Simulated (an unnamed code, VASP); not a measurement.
**Te2Mo: VASP beside the unnamed code**

Aim: how closely do two programs agree when they are given the same cell, functional and k mesh? The cell is taken from a series of runs on this material, whose earlier steps may have relaxed, scaled, displaced or heated it; both programs get it as it stands.

Calculated with the unnamed code; plane waves, with VASP 6.6.1 beside it; PBEsol.

**1. The starting structure**

The cell holds 3 atoms: 1 Mo and 2 Te. Its edges and angles: a = 3.425 Å, b = 3.425 Å, c = 30.489 Å, α = 90.0°, β = 90.0°, γ = 120.0°. Vacuum lies along c.

**2. VASP: single point, PBEsol**

With cell and atoms fixed, the geometry can't cause a difference; cores, projectors, grids and the points listed under the comparison can.

Lines of VASP's logs that name or quote its potential files are left out.

Input file INCAR:

```
SYSTEM = Te2Mo
PREC = Accurate
ENCUT = 400
EDIFF = 1E-06
NELM = 120
ISMEAR = 0
SIGMA = 0.08
LREAL = .FALSE.
ALGO = Normal
GGA = PS
NBANDS = 19
LASPH = .TRUE.
LORBIT = 11
LWAVE = .FALSE.
LCHARG = .FALSE.
ISIF = 2
LDIPOL = .TRUE.
IDIPOL = 3
DIPOL = 0.5 0.5 0.317
LVHAR = .TRUE.
GGA_COMPAT = .FALSE.
NELMDL = -8
```

Input file POSCAR:

```
Te2Mo
1.0
    0.0000000000      2.4215449100      2.4215449100
    2.4215449100     -2.4215449100      0.0000000000
   17.6025938500     17.6025938500    -17.6025938500
Mo Te
1 2
Direct
    0.0000000000      0.0000000000      0.3172382753
    0.3333333333      0.6666666667      0.3785015769
    0.6666666667      0.3333333333      0.2559749737
```

Input file KPOINTS:

```
Automatic mesh
0
Gamma
12 12 1
0 0 0
```

The projector-augmented-wave data sets are Mo_sv and Te (PBE family, release 64).

The run is started by

```sh
> mpirun -np 1 vasp_std
```

Numbers of over 12 decimals in the logs are rounded to 6 here.

The log of the run:

```text
[banner, memory and clock lines left out]
running    1 mpi-ranks, on    1 nodes
 distrk:  each k-point on    1 cores,    1 groups
 distr:  one band on    1 cores,    1 groups

 POSCAR found type information on POSCAR MoTe
 POSCAR found :  2 types and       3 ions
|                                                                             |
|               ----> ADVICE to this user running VASP <----                  |
|                                                                             |
|     You enforced a specific xc type in the INCAR file but a different       |
|     [... a line on the potential file left out ...]
|     I HOPE YOU KNOW WHAT YOU ARE DOING!                                     |
|                                                                             |

 LDA part: xc-table for (Slater+PW92), standard interpolation
 POSCAR, INCAR and KPOINTS ok, starting setup
 FFT: planning ... GRIDC
 FFT: planning ... GRID_SOFT
 FFT: planning ... GRID
 WAVECAR not read
 entering main loop
       N       E                     dE             d eps       ncg     rms          rms(c)
DAV:   1     0.118156007491E+03    0.11816E+03   -0.11167E+04  1018   0.817E+02
DAV:   2    -0.101713117499E+02   -0.12833E+03   -0.12622E+03  1019   0.183E+02
DAV:   3    -0.196655334923E+02   -0.94942E+01   -0.93235E+01  1008   0.440E+01
DAV:   4    -0.198571059769E+02   -0.19157E+00   -0.19101E+00  1082   0.637E+00
DAV:   5    -0.198593877342E+02   -0.22818E-02   -0.22806E-02   985   0.741E-01
DAV:   6    -0.198594434333E+02   -0.55699E-04   -0.55698E-04  1098   0.958E-02
DAV:   7    -0.198594441619E+02   -0.72866E-06   -0.72862E-06  1004   0.105E-02
DAV:   8    -0.198594441761E+02   -0.14168E-07   -0.14044E-07   829   0.132E-03    0.165E+01
DAV:   9    -0.193763015487E+02    0.48314E+00   -0.39705E+00   764   0.116E+01    0.615E+00
DAV:  10    -0.194233439547E+02   -0.47042E-01   -0.49846E+00   774   0.989E+00    0.450E+00
DAV:  11    -0.191132947099E+02    0.31005E+00   -0.17471E+00   754   0.633E+00    0.152E+00
DAV:  12    -0.191186801881E+02   -0.53855E-02   -0.10150E-01   897   0.167E+00    0.946E-01
DAV:  13    -0.191106469371E+02    0.80333E-02   -0.51356E-02   796   0.130E+00    0.182E-01
DAV:  14    -0.191106047505E+02    0.42187E-04   -0.15345E-03   864   0.230E-01    0.122E-01
[...]
DAV:  20    -0.191112723849E+02   -0.57849E-04   -0.40964E-06   833   0.812E-03    0.569E-03
DAV:  21    -0.191112978906E+02   -0.25506E-04   -0.12083E-06   679   0.634E-03    0.571E-03
DAV:  22    -0.191113144142E+02   -0.16524E-04   -0.63456E-07   713   0.334E-03    0.536E-03
DAV:  23    -0.191113226307E+02   -0.82165E-05   -0.38252E-07   640   0.356E-03    0.170E-03
DAV:  24    -0.191113294894E+02   -0.68587E-05   -0.22931E-07   649   0.195E-03    0.144E-03
DAV:  25    -0.191113316791E+02   -0.21897E-05   -0.42233E-08   626   0.804E-04    0.866E-04
DAV:  26    -0.191113335493E+02   -0.18701E-05   -0.20380E-08   593   0.461E-04    0.377E-04
DAV:  27    -0.191113345216E+02   -0.97237E-06   -0.16027E-08   568   0.492E-04
   1 F= -.19111335E+02 E0= -.19109782E+02  d E =-.310448E-02
```

Hardware: 1 MPI rank of Intel Xeon Platinum 8259CL at 2.50GHz (Skylake/Cascade Lake), shared host.

From OUTCAR (step 2):

```text
ion  position               nearest neighbor table
   1  0.000  0.000  0.317-   2 2.72   3 2.72   3 2.72   2 2.72   3 2.72   2 2.72
   2  0.333  0.667  0.379-   1 2.72   1 2.72   1 2.72
   3  0.667  0.333  0.256-   1 2.72   1 2.72   1 2.72

  LATTYP: Found a hexagonal cell.
 ALAT       =     3.4245816536
 C/A-ratio  =     8.9028646349

 Subroutine GETGRP returns: Found 12 space group operations
 (whereof  6 operations were pure point group operations)

The static configuration has the point symmetry C_3v.
 The point group associated with its full space group is D_3d.

 Found     19 irreducible k-points:

   k-points           NKPTS =     19   k-points in BZ     NKDIM =     19   number of bands    NBANDS=     19

   dimension x,y,z NGX =    24 NGY =   24 NGZ =  200
   dimension x,y,z NGXF=    48 NGYF=   48 NGZF=  400

   ENCUT  =  400.0 eV  29.40 Ry    5.42 a.u.   5.58  5.58 49.72*2*pi/ulx,y,z

   NELECT =      26.0000    total number of electrons

 k-points in reciprocal lattice and weights: Automatic mesh
   0.00000000  0.00000000  0.00000000       0.007
   0.08333333  0.00000000  0.00000000       0.042
   0.16666667  0.00000000  0.00000000       0.042
   0.25000000  0.00000000  0.00000000       0.042
   0.33333333  0.00000000  0.00000000       0.042
   0.41666667  0.00000000  0.00000000       0.042
   0.50000000  0.00000000  0.00000000       0.021
   0.08333333  0.08333333  0.00000000       0.042
   0.16666667  0.08333333  0.00000000       0.083
[...]
0.33333333  0.25000000  0.00000000       0.083
   0.33333333  0.33333333  0.00000000       0.014

 dipolmoment           0.000003      0.000003     -0.000003 electrons x Angstroem

 average (electrostatic) potential at core
       1 -82.9215       2 -95.7481       3 -95.7481

 E-fermi :  -1.1476

 k-point     1 :       0.0000    0.0000    0.0000
  band No.  band energies     occupation
    ...
      9      -3.5407      2.00000
     10      -3.5407      2.00000
     11      -2.6682      2.00000
     12      -1.8791      2.00000
     13      -1.8791      2.00000
     14       0.6018      0.00000
     15       0.6018      0.00000
     16       2.4231      0.00000
     17       2.6595      0.00000
     18       2.7140      0.00000
    ...

 k-point     2 :       0.0833    0.0000    0.0000
  band No.  band energies     occupation
    ...
      9      -3.4926      2.00000
     10      -3.3620      2.00000
     11      -2.6700      2.00000
     12      -2.0593      2.00000
     13      -2.0022      2.00000
     14       0.1237      0.00000
     15       0.6153      0.00000
     16       1.9913      0.00000
     17       2.5248      0.00000
     18       2.5661      0.00000
    ...

 k-point     3 :       0.1667    0.0000    0.0000
  band No.  band energies     occupation
    ...
      9      -3.4638      2.00000
     10      -3.4208      2.00000
     11      -2.9317      2.00000
     12      -2.4081      2.00000
     13      -2.2073      2.00000
     14      -0.5060      0.00000
     15       0.5239      0.00000
     16       0.9748      0.00000
     17       2.2157      0.00000
     18       2.9000      0.00000
    ...

  Total        0.0168799      0.0168799      0.0168799     -0.0241644      0.0241644      0.0241644
  in kB        0.0873367      0.0873367      0.0873367     -0.1250270      0.1250270      0.1250270
  external PRESSURE =       0.0873367 kB  Pullay stress =       0.0000000 kB

  energy-cutoff  :      400.00
  volume of cell :      309.66
      direct lattice vectors                 reciprocal lattice vectors
     0.000000000  2.421544910  2.421544910     0.137653170  0.137653170  0.275306340
     2.421544910 -2.421544910  0.000000000     0.275306340 -0.137653170  0.137653170
    17.602593850 17.602593850-17.602593850     0.018936603  0.018936603 -0.018936603

 POSITION                                       TOTAL-FORCE (eV/Angst)
 -----------------------------------------------------------------------------------
      5.58422      5.58422     -5.58422        -0.000000     -0.000000      0.000000
      8.27697      5.85543     -5.85543         0.011019      0.011019     -0.011019
      5.31301      5.31301     -2.89146        -0.011019     -0.011019      0.011019
 -----------------------------------------------------------------------------------
    total drift:                                0.000059      0.000059     -0.000059

  FREE ENERGIE OF THE ION-ELECTRON SYSTEM (eV)
  ---------------------------------------------------
  free  energy   TOTEN  =       -19.1113345216 eV

  energy  without entropy=      -19.1082300374  energy(sigma->0) =      -19.10978228

 vacuum level on the upper side and lower side of the slab         3.098         3.098

 total charge
# of ion       s       p       d       tot
------------------------------------------
    1        2.255   6.152   3.990  12.397
    2        1.387   1.962   0.068   3.418
    3        1.387   1.962   0.068   3.418
--------------------------------------------------
tot          5.030  10.077   4.126  19.233

[... 3 further parts left out ...]
```

This run has no spin polarisation, so a moment on Mo, if there is one, isn't seen.

**3. The unnamed code: single point, PBEsol**

The unnamed code runs on its default PAW (the set named soft_2) files.

The same cell, functional, mesh and smearing now go to the unnamed code, which takes its cutoff from its data sets.

Input file input.yaml:

```yaml
crystal:
  lattice:
    - [0.0, 2.42154491, 2.42154491]
    - [2.42154491, -2.42154491, 0.0]
    - [17.60259385, 17.60259385, -17.60259385]
  atoms:
    - { symbol: Mo, position: [0.0, 0.0, 0.3172382753] }
    - { symbol: Te, position: [0.3333333333, 0.6666666667, 0.3785015769] }
    - { symbol: Te, position: [0.6666666667, 0.3333333333, 0.2559749737] }
  periodic: [true, true, false]
kpoints:
  mp_grid: { grid: [12, 12, 1] }
  band_path:
    path:
      - [0.0, 0.0, 0.0]
      - [0.5, 0.0, 0.0]
      - [0.33333333, 0.33333333, 0.0]
      - [0.0, 0.0, 0.0]
    npoints: 10
hamiltonian:
  xc: pbesol
scf:
  occupations: { method: gaussian, width: 0.08 }
  n_extra_bands: 19
  max_iter: 150
  lower_state_search: "off"
output:
  eigenvalues: true
  forces: true
  stress: true
  fatbands: true
  write_density: true
  write_potential: true
  elf: true
  volumetric_format: npy
```

The run is started by

```sh
> dft run input.yaml --threads 4 --pin off --max-ram 14745MiB --backend cpu --events-out ev --progress --plain --runs-dir out
```

The log of the run:

```text
scf.n_extra_bands = 19 over 23 filled bands (N_el = 46.0): the run solves 42 bands
Engine: dft, aarch64-unknown-linux-gnu
Pseudopotentials: kind: paw
Pseudopotential: Mo, paw, valence charge 14, recommended cutoff 420 eV (normal), Mo.paw
Pseudopotential: Te, paw, valence charge 16, recommended cutoff 420 eV (normal), Te.paw
Functional definition: PBEsol
  exchange = pbesol_x
  correlation = pbesol_c
Crystal: 3 atoms, lattice volume = 309.658 Å³
Basis set: ecut = 420 eV, 6041 PW (Γ), exchange–correlation on 48×48×432 points (8 copies of the dense FFT grid, shifted against one another)
Bands: 42, of which v1, the nominal top of the filled ones, is band 23 counted from 1 (22 counted from 0)
Symmetry: 12 space group operations
Space group: P-3m1 (ITA 164), of the structure as read, at distance tolerance 6.8e-5 Å
k-points: 19 of 144
Non-local potential: Mo, projectors of the file, l = 0: 3, l = 1: 2, l = 2: 2, l = 3: 1
Non-local potential: Te, projectors of the file, l = 0: 2, l = 1: 2, l = 2: 2, l = 3: 2
PAW form: soft (Blöchl's): semilocal exchange-correlation on the pseudo side does not see the compensation charge
PAW frozen core: Mo, regenerated for the run's functional, and the local potential with it (the file was generated under x = pbe(κ = 0.804, μ = 0.219515), c = pbe(β = 0.066725))
PAW frozen core: Te, regenerated for the run's functional, and the local potential with it (the file was generated under x = pbe(κ = 0.804, μ = 0.219515), c = pbe(β = 0.066725))
PAW one-centre angular grid: Mo, 590 points (default); XC on 64 Gauss nodes
PAW one-centre angular grid: Te, 590 points (default); XC on 64 Gauss nodes
Initial density: superposition of atomic densities (neutral atoms: chi_scale 0, normalization atom), corrected by the library's trained network
Initial wavefunctions: pseudopotential atomic-orbital guess
Functional: x = pbesol(κ = 0.804, μ = 0.123457), c = pbesol(β = 0.046)
SCF iter   1: F=—  HF=-18700.777359 eV  |F-HF|=—  |Δ(HF+E_count)|=         —  Δρ=2.35e-3  dr2=2.26e-2  ethr=1.77e-3  ⟨swp⟩=13.3  Hψ=6144  notcnv=0  defer=141
preconditioner: auto → LDOS  [insulator: Δε(μ)=0.155 eV  Ē_g=11.792 eV  σ=0.080 eV  W_gap=0.77  n_scr=18 (ndim 8)  ℏωp=9.0 eV  f_vac=0.741  D(μ)=0.96/eV (n_scr^D=6)  ε∞_Penn≈1.6  β→1.0]
SCF iter   2: F=—  HF=-18700.777775 eV  |F-HF|=—  |Δ(HF+E_count)|=   4.16e-4  Δρ=1.66e-3  dr2=1.34e-2  ethr=4.91e-5  ⟨swp⟩=3.5  Hψ=1900  notcnv=0  defer=241
SCF iter   3: F=—  HF=-18700.773668 eV  |F-HF|=—  |Δ(HF+E_count)|=   4.11e-3  Δρ=3.87e-4  dr2=6.39e-4  ethr=2.92e-5  ⟨swp⟩=3.4  Hψ=1444  notcnv=0  defer=241
SCF iter   4: F=—  HF=-18700.773511 eV  |F-HF|=—  |Δ(HF+E_count)|=   1.57e-4  Δρ=6.45e-5  dr2=1.53e-5  ethr=1.39e-6  ⟨swp⟩=3.1  Hψ=1160  notcnv=0  defer=241
SCF iter   5: F=—  HF=-18700.773506 eV  |F-HF|=—  |Δ(HF+E_count)|=   4.97e-6  Δρ=2.08e-5  dr2=5.23e-6  ethr=3.32e-8  ⟨swp⟩=3.9  Hψ=1214  notcnv=0  defer=241
SCF iter   6: F=—  HF=-18700.773506 eV  |F-HF|=—  |Δ(HF+E_count)|=   5.58e-7  Δρ=5.66e-6  dr2=1.30e-7  ethr=1.14e-8  ⟨swp⟩=2.6  Hψ=838  notcnv=0  defer=241
SCF iter   7: F=-18700.773507 eV  HF=-18700.773507 eV  |F-HF|=2.87e-8  |Δ(HF+E_count)|=   9.18e-8  Δρ=1.42e-6  dr2=5.60e-9  ethr=2.17e-10  ⟨swp⟩=32.2  Hψ=10053  notcnv=0
SCF 1 converged in 7 iterations: F = -18700.773507 eV  dr2 = 5.60e-9
  greatest PAW one-centre occupation: 0.999 electrons in one spin orbital (limit 2), on the Mo atom at site 0 (counted from 0), in its partial waves of l = 0
NSCF: frozen V_eff on 31 k-points
SCF converged after 7 iterations
Free energy (F): -18700.773507 eV
Harris-Foulkes:  -18700.773507 eV  (|F-HF|=2.87e-8)
Internal energy: -18700.770408 eV  (E = F + TS)
E sigma→0 (E₀):  -18700.771957 eV
Entropy (-TS):   -0.003099 eV (-1.033 meV/atom)
Fermi energy:    -4.239417 eV
--- Per-component energies (eV) ---
  E_band       = -1363.115474
  E_kinetic    = 805.854844
  E_local      = -111210.314424  (includes V_loc(G=0)·N_el)
  E_nonlocal   = -469.536672
  E_hartree    = 55428.016767
  E_xc         = -430.081992
  E_vxc        = -438.042707  (∫ρ·V_xc dr)
  E_paw        = -12314.367359  (= ΣΔE_a)
  E_vpaw       = -907.113343  (= ΣTr[D̂ρ^β])
  E_aug_tail   = -0.000325  (compensation charges beyond the density's cutoff)
  E_ewald      = 49488.699822
  E_core_change = 0.958930  (= ΣΔE_core)
  E_smearing   = -0.003099  (= −TS)
  E_closure    = -0.000000  (closes the sum)
  Σ components = -18700.773507   (vs F -18700.773507, Δ=0.00e0)
--- Forces (eV/Å), atoms counted from 1 ---
  atom   1  Mo     0.00000000     0.00000000     0.00000000
  atom   2  Te    -0.00538805    -0.00538805     0.00538805
  atom   3  Te     0.00538805     0.00538805    -0.00538805
  max |Σ_I F_I| component: 2.60e-18 eV/Å
--- 2D stress c σ (N/m, compression-positive) ---
        0.090650      -0.045325       0.045325
       -0.045325       0.090650       0.045325
        0.045325       0.045325       0.090650
  P = ½ c Tr σ = 0.1360 N/m
--- Band table (eV; the first three rows and the last of 19) ---
  k-point 0: bands = [... 19 lower, -6.6233, -5.7585, -4.9650, -4.9650, -2.4989, -2.4989, -0.6743 (-0.6767°), -0.4334 (-0.4410°), ... 15 higher]
  k-point 1: bands = [... 19 lower, -6.4507, -5.7608, -5.1457, -5.0881, -2.9751, -2.4855, -1.1122 (-1.1122°), -0.5801 (-0.5801°), ... 15 higher]
  k-point 2: bands = [... 19 lower, -6.5045, -6.0261, -5.4974, -5.2932, -3.6017, -2.5760, -2.1232, -0.8870 (-0.8870°), ... 15 higher]
  k-point 18: bands = [... 19 lower, -8.1648, -7.3815, -7.3815, -4.1322, -4.1322, -3.4885, -1.7049, -1.7049, ... 15 higher]
  ° read free of the cell's end (the report's vacuum.weakly_bound_levels)
```

Wall time 11 s (4 threads of Arm Neoverse V1, shared host); peak memory 0.76 GiB.

Reading the cycles: dr2 is the Hartree energy of the density residual (eV), the measure of convergence; HF is the Harris–Foulkes estimate of the energy, which meets the free energy F at convergence.

**4. Comparison**

Known differences besides the potentials themselves: the unnamed code cuts the interaction across the vacuum, VASP repeats the sheet with a dipole correction (LDIPOL); the data sets hold 46 valence electrons in the unnamed code (on its default PAW (the set named soft_2) files) and 26 in VASP; the cutoff is 420 eV in the unnamed code and 400 eV in VASP; the unnamed code makes its cores anew for this functional, VASP keeps those of its PBE data sets. Total energies have different zeros and are not compared.

The largest component of a force difference here is 16 meV/Å. Where the cell holds vacuum, a pressure given here is an average over it and none of the material.

**5. What the set-up changes**

Further runs change the set-up of one program: the unnamed code's method, potentials or start, or VASP's data sets, cutoff or form of LDA. The table gives that difference for each run.

```tsv
run	r.m.s. force difference (meV/Å)
as above	13
VASP with the data sets Mo and Te_sv_GW and a cutoff of 520 eV	20
```

**6. Summary of results**

| Item | Value |
| --- | --- |
| r.m.s. force difference (single point, PBEsol) | 13 meV/Å |

**Reading.** The r.m.s. force difference is 13 meV/Å (single point, PBEsol), beyond the 12 meV/Å picked in this series as the mark of a large difference. The data sets hold unlike numbers of valence electrons (46 in the unnamed code and 26 in VASP), so part of the differences may come from the potentials. Single point, PBEsol, VASP with the data sets Mo and Te_sv_GW and a cutoff of 520 eV: r.m.s. force difference goes from 13 to 20 meV/Å. How closely two codes agree says nothing of how well the functional describes the real material.

[Lines on the potential files, build, host, timing and source positions are cut from VASP's logs without a mark.]

[Logs are printed without paths, hosts, clocks, repeated set-up lines and the standing remarks that a program may print on its own settings, such as how far it seeks lower states.]

[Hosts, paths, dates, database ids (printed as entryN), source tags and the programs' standing remarks are cut or masked in the printed files.]

[VASP runs that did not converge can be left out without a line of their own.]
